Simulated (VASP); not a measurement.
```
InP
1.0
    0.00000     2.97797     2.97797
    2.97797     0.00000     2.97797
    2.97797     2.97797     0.00000
In P
1 1
Direct
  0.00000   0.00000   0.00000
  0.25000   0.25000   0.25000
```

Level of theory: PBE GGA with spin-orbit coupling, VASP's PBE PAW potentials (set 64) (plane waves; VASP). Run with 400 eV cut-off, 7×7×7 Γ-centred mesh, Gaussian smearing of 0.050 eV, potentials In_d P.

Problem. The job: InP (zinc blende), 2 atoms, PBE+SOC, static run, 400 eV, 7×7×7 Γ-centred mesh, plus the bands along six high-symmetry lines of 8 k-points each. Roughly how much core time does it take on a busy server core?

Solution. About 60 core-seconds (one run on a shared machine, a rough figure). The self-consistent part had 30 irreducible k-points, 26 bands, up to 1950 plane-wave coefficients per band (both spinor components together) and 14 electronic steps. The band lines come on top.

The compound is InP in the zinc blende structure. It was relaxed first.
